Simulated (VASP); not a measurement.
OSZICAR of a VASP run on Zn (hcp):

### OSZICAR
```
       N       E                     dE             d eps       ncg     rms          rms(c)
DAV:   1     0.932564930717E+02    0.93256E+02   -0.12608E+04  4912   0.240E+03
DAV:   2    -0.148366950445E+01   -0.94740E+02   -0.93550E+02  4912   0.302E+02
DAV:   3    -0.407461587359E+01   -0.25909E+01   -0.25870E+01  5880   0.620E+01
DAV:   4    -0.408180795505E+01   -0.71921E-02   -0.71918E-02  5856   0.321E+00
DAV:   5    -0.408181837610E+01   -0.10421E-04   -0.10421E-04  5640   0.101E-01    0.533E+00
DAV:   6    -0.378566757568E+01    0.29615E+00   -0.13222E+00  5008   0.269E+01    0.375E+00
DAV:   7    -0.376327905054E+01    0.22389E-01   -0.49956E-02  6080   0.435E+00    0.188E+00
DAV:   8    -0.375328327300E+01    0.99958E-02   -0.29611E-03  6832   0.857E-01    0.523E-02
DAV:   9    -0.375324491839E+01    0.38355E-04   -0.24793E-04  6392   0.220E-01    0.266E-02
DAV:  10    -0.375324769067E+01   -0.27723E-05   -0.16182E-05  5808   0.409E-02    0.231E-03
DAV:  11    -0.375324770876E+01   -0.18083E-07   -0.76733E-07  3832   0.130E-02
   1 F= -.37532477E+01 E0= -.37532399E+01  d E =-.375325E+01
       N       E                     dE             d eps       ncg     rms          rms(c)
DAV:   1    -0.385034189425E+01   -0.97094E-01   -0.13999E+00  5680   0.175E+01    0.196E+00
DAV:   2    -0.378252200126E+01    0.67820E-01   -0.19228E-01  5896   0.970E+00    0.920E-01
DAV:   3    -0.376601739330E+01    0.16505E-01   -0.93205E-03  6456   0.168E+00    0.440E-01
DAV:   4    -0.376163860715E+01    0.43788E-02   -0.51366E-03  7312   0.124E+00    0.627E-02
DAV:   5    -0.376168469319E+01   -0.46086E-04   -0.77351E-04  5400   0.381E-01    0.198E-02
DAV:   6    -0.376167934510E+01    0.53481E-05   -0.63732E-05  5424   0.155E-01    0.574E-03
DAV:   7    -0.376167919235E+01    0.15275E-06   -0.23411E-06  3784   0.333E-02
   2 F= -.37616792E+01 E0= -.37616314E+01  d E =-.843148E-02
       N       E                     dE             d eps       ncg     rms          rms(c)
DAV:   1    -0.379873958839E+01   -0.37060E-01   -0.53902E-01  5672   0.107E+01    0.122E+00
DAV:   2    -0.377274376646E+01    0.25996E-01   -0.74534E-02  5864   0.605E+00    0.568E-01
DAV:   3    -0.376643250586E+01    0.63113E-02   -0.35594E-03  6376   0.105E+00    0.273E-01
DAV:   4    -0.376475503477E+01    0.16775E-02   -0.20089E-03  7296   0.755E-01    0.392E-02
DAV:   5    -0.376477270634E+01   -0.17672E-04   -0.30581E-04  5456   0.245E-01    0.131E-02
DAV:   6    -0.376477018594E+01    0.25204E-05   -0.28204E-05  5328   0.104E-01    0.361E-03
DAV:   7    -0.376477012459E+01    0.61347E-07   -0.92738E-07  3016   0.209E-02
   3 F= -.37647701E+01 E0= -.37646436E+01  d E =-.115224E-01
       N       E                     dE             d eps       ncg     rms          rms(c)
DAV:   1    -0.389931265413E+01   -0.13454E+00   -0.21251E+00  5648   0.213E+01    0.240E+00
DAV:   2    -0.379719563841E+01    0.10212E+00   -0.28770E-01  5912   0.117E+01    0.112E+00
DAV:   3    -0.377229071581E+01    0.24905E-01   -0.14027E-02  6352   0.200E+00    0.536E-01
DAV:   4    -0.376571671185E+01    0.65740E-02   -0.77764E-03  7280   0.148E+00    0.756E-02
DAV:   5    -0.376578928578E+01   -0.72574E-04   -0.11473E-03  5280   0.447E-01    0.230E-02
DAV:   6    -0.376578484029E+01    0.44455E-05   -0.79671E-05  5464   0.168E-01    0.694E-03
DAV:   7    -0.376578439935E+01    0.44093E-06   -0.36891E-06  4952   0.409E-02
   4 F= -.37657844E+01 E0= -.37658672E+01  d E =-.125367E-01
       N       E                     dE             d eps       ncg     rms          rms(c)
DAV:   1    -0.379643670809E+01   -0.30652E-01   -0.46949E-01  5680   0.969E+00    0.114E+00
DAV:   2    -0.377360778186E+01    0.22829E-01   -0.67088E-02  5776   0.572E+00    0.534E-01
DAV:   3    -0.376803360764E+01    0.55742E-02   -0.34318E-03  6128   0.108E+00    0.261E-01
DAV:   4    -0.376650427844E+01    0.15293E-02   -0.18600E-03  7264   0.723E-01    0.378E-02
DAV:   5    -0.376652221759E+01   -0.17939E-04   -0.29757E-04  5464   0.241E-01    0.129E-02
DAV:   6    -0.376651981000E+01    0.24076E-05   -0.26496E-05  5328   0.101E-01    0.316E-03
DAV:   7    -0.376651976689E+01    0.43114E-07   -0.88989E-07  2848   0.206E-02
   5 F= -.37665198E+01 E0= -.37665485E+01  d E =-.132721E-01
       N       E                     dE             d eps       ncg     rms          rms(c)
DAV:   1    -0.376779324409E+01   -0.12734E-02   -0.19271E-02  5672   0.199E+00    0.231E-01
DAV:   2    -0.376685960704E+01    0.93364E-03   -0.27027E-03  5872   0.115E+00    0.108E-01
DAV:   3    -0.376663130690E+01    0.22830E-03   -0.13022E-04  6288   0.206E-01    0.522E-02
DAV:   4    -0.376656941022E+01    0.61897E-04   -0.75528E-05  7328   0.144E-01    0.749E-03
DAV:   5    -0.376657010025E+01   -0.69003E-06   -0.11658E-05  5112   0.479E-02    0.258E-03
DAV:   6    -0.376656999356E+01    0.10669E-06   -0.10207E-06  2520   0.202E-02
   6 F= -.37665700E+01 E0= -.37666213E+01  d E =-.133223E-01
       N       E                     dE             d eps       ncg     rms          rms(c)
DAV:   1    -0.384256151748E+01   -0.75991E-01   -0.98100E-01  5152   0.173E+01    0.191E+00
DAV:   2    -0.378061194537E+01    0.61950E-01   -0.23407E-01  5432   0.110E+01    0.745E-01
DAV:   3    -0.377053881605E+01    0.10073E-01   -0.77337E-03  5840   0.160E+00    0.400E-01
DAV:   4    -0.376677230300E+01    0.37665E-02   -0.28639E-03  6552   0.969E-01    0.450E-02
DAV:   5    -0.376679218653E+01   -0.19884E-04   -0.37526E-04  5576   0.248E-01    0.118E-02
DAV:   6    -0.376679147682E+01    0.70971E-06   -0.15851E-05  5256   0.624E-02    0.273E-03
DAV:   7    -0.376679145478E+01    0.22039E-07   -0.11238E-07  2936   0.538E-03
   7 F= -.37667915E+01 E0= -.37668626E+01  d E =-.221461E-03
       N       E                     dE             d eps       ncg     rms          rms(c)
DAV:   1    -0.378327065597E+01   -0.16479E-01   -0.20723E-01  5136   0.810E+00    0.867E-01
DAV:   2    -0.377039902445E+01    0.12872E-01   -0.46130E-02  5536   0.482E+00    0.343E-01
DAV:   3    -0.376828983981E+01    0.21092E-02   -0.12162E-03  5552   0.601E-01    0.181E-01
DAV:   4    -0.376753315413E+01    0.75669E-03   -0.60737E-04  6512   0.426E-01    0.199E-02
DAV:   5    -0.376753841037E+01   -0.52562E-05   -0.84858E-05  5592   0.120E-01    0.469E-03
DAV:   6    -0.376753813559E+01    0.27479E-06   -0.45139E-06  4992   0.379E-02
   8 F= -.37675381E+01 E0= -.37676268E+01  d E =-.968142E-03
       N       E                     dE             d eps       ncg     rms          rms(c)
DAV:   1    -0.376755000665E+01   -0.11596E-04   -0.15518E-04  5216   0.219E-01    0.238E-02
DAV:   2    -0.376754018552E+01    0.98211E-05   -0.34318E-05  5584   0.132E-01    0.939E-03
DAV:   3    -0.376753860542E+01    0.15801E-05   -0.91899E-07  2624   0.175E-02    0.497E-03
DAV:   4    -0.376753816823E+01    0.43719E-06   -0.50273E-07  3088   0.123E-02
   9 F= -.37675382E+01 E0= -.37676266E+01  d E =-.968175E-03
       N       E                     dE             d eps       ncg     rms          rms(c)
DAV:   1    -0.377143753736E+01   -0.38989E-02   -0.48749E-02  5352   0.391E+00    0.423E-01
DAV:   2    -0.376829969005E+01    0.31378E-02   -0.11661E-02  5232   0.245E+00    0.164E-01
DAV:   3    -0.376782450082E+01    0.47519E-03   -0.32406E-04  5944   0.320E-01    0.874E-02
DAV:   4    -0.376764330447E+01    0.18120E-03   -0.12688E-04  7680   0.208E-01    0.898E-03
DAV:   5    -0.376764466774E+01   -0.13633E-05   -0.19501E-05  5336   0.543E-02    0.229E-03
DAV:   6    -0.376764462175E+01    0.45983E-07   -0.70235E-07  2608   0.148E-02
  10 F= -.37676446E+01 E0= -.37677153E+01  d E =-.106454E-03
```

Q: Which electronic solver shows in the log?

A: It is blocked Davidson (ALGO = Normal, or the opening steps of other solvers). The INCAR had ALGO = Normal.

Q: Can the final energy be trusted as converged?

A: The run converged. It stopped with EDIFF = 1E-6, NELM = 100, NSW = 40 and EDIFFG = -0.02 after 10 ionic steps (LDA (Ceperley-Alder, Perdew-Zunger), plane waves, VASP's LDA PAW potentials (set 64)).

The compound is Zn in the hcp structure. This run relaxes it. Symmetry was kept, so distortions that lower it aren't found.
